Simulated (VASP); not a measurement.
Given:

```yaml
crystal:
  lattice:
    - [1.89305, -7.48784, 0.00000]
    - [1.89305, 7.48784, 0.00000]
    - [0.00000, 0.00000, 3.75280]
  atoms:
    - { symbol: Hf, position: [0.10613, 0.89387, 0.25000] }
    - { symbol: Hf, position: [0.89387, 0.10613, 0.75000] }
    - { symbol: Ge, position: [0.44042, 0.55958, 0.25000] }
    - { symbol: Ge, position: [0.55958, 0.44042, 0.75000] }
    - { symbol: Ge, position: [0.25015, 0.74985, 0.75000] }
    - { symbol: Ge, position: [0.74985, 0.25015, 0.25000] }
```

These are PBEsol GGA, VASP's PBE PAW potentials (set 64) (plane waves; VASP) values and carry that method's errors. Run with 300 eV cut-off, 4×4×4 Γ-centred mesh, Fermi-Dirac smearing of 0.10 eV, potentials Hf_pv Ge_d.

At this cut-off the stress carries a Pulay error, which pulls relaxed volumes low.

Problem. Give the stress tensor in GPa (positive for a compressed cell).

Solution. 
```
-1.57   0.00   0.00
 0.00  -6.21   0.00
 0.00   0.00  -1.78
```
The pressure is its mean diagonal, -3.19 GPa.

The structure comes from a computed database's HfGe2 entry; how it stands against other phases isn't given here. The cell was not relaxed at this level. The k-mesh is coarse (spacing up to 0.43 per Å, 2π included), so the numbers may not be converged in it.
